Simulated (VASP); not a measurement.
A run of VASP 6.6.1 is set up as follows.

The input INCAR:

```
SYSTEM = GeCl2
  ALGO = Normal
  EDIFF = 1E-7
  ENCUT = 520
  GGA = PE
  ISIF = 2
  ISMEAR = -1
  LASPH = .True.
  LCHARG = .False.
  LREAL = .False.
  LWAVE = .False.
  NBANDS = 21
  NELM = 100
  PREC = Accurate
  SIGMA = 0.1
```

Contents of KPOINTS:

```
Automatic mesh
0
Gamma
  6 6 3
  0 0.5 0.5
```

The input POSCAR:

```
GeCl2
1.0
    1.8103480000      3.2115780000     -0.0144260000
   -1.8010060000      3.2061840000     -0.0080220000
   -0.0103730000     -0.0209930000      5.9629910000
Ge Cl
1 2
Direct
    0.0091170000      0.0708670000      0.0281620000
    0.3218590000      0.3014140000      0.2387290000
    0.3644480000      0.3718100000      0.7576700000
```

Potentials or basis: VASP PAW PBE potentials, release 64 (Ge_d, Cl).

The run is started by

```console
$ cat potpaw_PBE.64/Ge_d/POTCAR potpaw_PBE.64/Cl/POTCAR > POTCAR
$ mpirun -np 1 vasp_std > vasp.out
```

(1) Estimate the pressure.

(2) What does it give for the largest force?

(3) Predict the band gap on the k mesh.

Answers

(1) 15.4 GPa.

(2) 3.955 eV/Å.

(3) 1.97 eV, indirect (least direct gap 2.71 eV).

Caveat: so large a pressure means that the cell lies far from this level's equilibrium, or that cutoff or potentials fall short; forces of over 1 eV/Å show positions far from the minimum, so gaps and moduli don't describe the material at rest.

The PBE single point behind this (3 atoms in its input) took 43 s on one MPI rank of Intel Xeon Platinum 8559C (Emerald Rapids). The host was shared with other jobs.
